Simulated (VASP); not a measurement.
Level of theory: PBE GGA, VASP's PBE PAW potentials (set 64) (plane waves; VASP).

The input files of a VASP run:

File POSCAR:
```
Sn
1
    0.0000000000     3.1572570000     3.3144260000
    3.2057970000     0.0000000000     3.3144260000
    3.2057970000     3.1572570000     0.0000000000
Sn
2
Direct
  0.0000000000   0.0000000000   0.0000000000
  0.2450510000   0.2549490000   0.2549490000
```

KPOINTS:
```
Automatic mesh
0
G
7 7 7
0 0 0
```

INCAR:
```
NELM = 100   ! most electronic steps
PREC = Accurate
ISMEAR = 0   ! Gaussian
NBANDS = 16
EDIFF = 1E-6   ! SCF stop (eV)
GGA = PE   ! PBE
ENCUT = 400
ISIF = 2
LASPH = .TRUE.   ! aspherical one-centre terms
ALGO = Normal
LWAVE = .FALSE.
LREAL = .FALSE.   ! projection in real space or not
LCHARG = .FALSE.
LMAXMIX = 4   ! l cut-off of mixed one-centre charges
SYSTEM = Sn
SIGMA = 0.05   ! width (eV)
```

POTCAR, in this order: Sn_d (PBE.64 set). Program: vasp_std.

Task: What will the output report for the number of irreducible k-points (NKPTS), largest plane-wave count, number of space-group operations, FFT grid (NGX, NGY, NGZ)?

Result: 
| Quantity | Result |
|---|---|
| number of irreducible k-points (NKPTS) | 100 |
| largest plane-wave count | 1247 |
| number of space-group operations | 4 |
| FFT grid (NGX, NGY, NGZ) | 30 × 30 × 30 |

The compound is Sn in the diamond structure, grey tin, stable below 13 °C. Here the cubic cell is strained to a face-centred orthorhombic one and the atoms are displaced from their ideal sites, which lowers the symmetry; nothing was relaxed at this level. The run is one of a series of settings (NBANDS = 16 against the base run), some of them coarse on purpose.
